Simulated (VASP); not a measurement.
Input:

```yaml
crystal:
  lattice:
    - [-2.51317, 2.51317, 2.51317]
    - [2.51317, -2.51317, 2.51317]
    - [2.51317, 2.51317, -2.51317]
  atoms:
    - { symbol: Ba, position: [0.00000, 0.00000, 0.00000] }
```

Computed with PBE GGA, VASP's PBE PAW potentials (set 64) (plane waves; VASP). Settings: 480 eV cut-off, 10×10×10 Γ-centred mesh, first-order Methfessel-Paxton smearing of 0.10 eV, potentials Ba_sv.

Stress in GPa, positive for a compressed cell; the cube axes lie along x, y and z, and the ions stay on their sites.

```csv
strain,σxx,σyy,σzz
none,0.03,0.03,0.03
"εxx = -0.5 %, εzz = -0.5 %",0.13,0.10,0.13
"εyy = -2.0 %, εzz = -2.0 %",0.34,0.44,0.44
"εxx = -2.0 %, εyy = -2.0 %, εzz = -2.0 %",0.61,0.61,0.61
"εxx = +0.5 %, εzz = +0.5 %",-0.07,-0.04,-0.07
```

Task: Fit C11 and C12 to these rows, and predict the stress for εxx = -3.0 %, εyy = -3.0 %, εzz = -3.0 %.

Result: Least squares on Δσ_i = −C11 ε_i − C12 (ε_j + ε_k) over all components shown gives C11 = 13 GPa and C12 = 8 GPa, and so σxx, σyy, σzz = 0.89, 0.89, 0.89 GPa. The run gave 0.95, 0.95, 0.95 GPa; the difference holds the non-linear terms and numerical noise.

Left out are shears, moved atoms, failed runs and, from the fit, strains over 2.5 %.

The compound is Ba in the bcc structure.
